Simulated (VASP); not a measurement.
Wanted: the native input for a VASP 6.6.1 run.

| Item | Value |
| --- | --- |
| Task | single point |
| Functional | PBE |
| Potentials or basis | VASP PAW PBE potentials, release 64 (Pt, F) |
| Cutoff | 520 eV |
| k mesh | 6 × 6 × 6 |
| Occupations | gaussian, width 0.05 eV |
| Spin | collinear spin, ferromagnetic start |
| Starting moments | [0.5, 0.0, 0.0] μB |
| Further INCAR settings | ALGO = Normal; EDIFF = 1e-07; NBANDS = 23 |

The structure of PtF2 lies in POSCAR:

```
PtF2
1.0
    0.0000000000      2.5525506100      2.5525506100
    2.5525506100      0.0000000000      2.5525506100
    2.5525506100      2.5525506100      0.0000000000
Pt F
1 2
Direct
    0.0000000000      0.0000000000      0.0000000000
    0.2500000000      0.2500000000      0.2500000000
    0.7500000000      0.7500000000      0.7500000000
```

The cell comes from a database or a generator and needn't be the stable form of this composition.

One way to write it, as run:

INCAR

```
PREC = Accurate
ENCUT = 520
EDIFF = 1E-7
ISMEAR = 0
SIGMA = 0.05
LREAL = F
LASPH = T
NELM = 60
ALGO = Normal
ISIF = 2
LWAVE = F
LCHARG = F
ISPIN = 2
MAGMOM = 0.5 0 0
LORBIT = 11
LMAXMIX = 4
GGA = PE
NBANDS = 23
```

KPOINTS

```
Automatic mesh
0
Gamma
  6 6 6
```

Potentials or basis: VASP PAW PBE potentials, release 64 (Pt, F).

Command:

```console
$ cat potpaw_PBE.64/Pt/POTCAR potpaw_PBE.64/F/POTCAR > POTCAR
$ mpirun -np 1 vasp_std > vasp.out
```

Results of the run:

| Property | Result |
| --- | --- |
| Pressure | 36.7 GPa |
| Band gap on the k mesh | none (metal or under the smearing width) |
| Net moment | 1.36 μB per cell |
| Site moments | Pt +1.02; F +0.16 μB |
| Valence electrons inside the program's atomic spheres | Pt 8.86; F 6.06 |

Caveat: the pressure on the cell as given is tens of GPa.

It took 100 s on 1 thread of AMD EPYC 7R43 64-Core Processor (Zen 3) (shared host), peak memory 0.14 GiB.
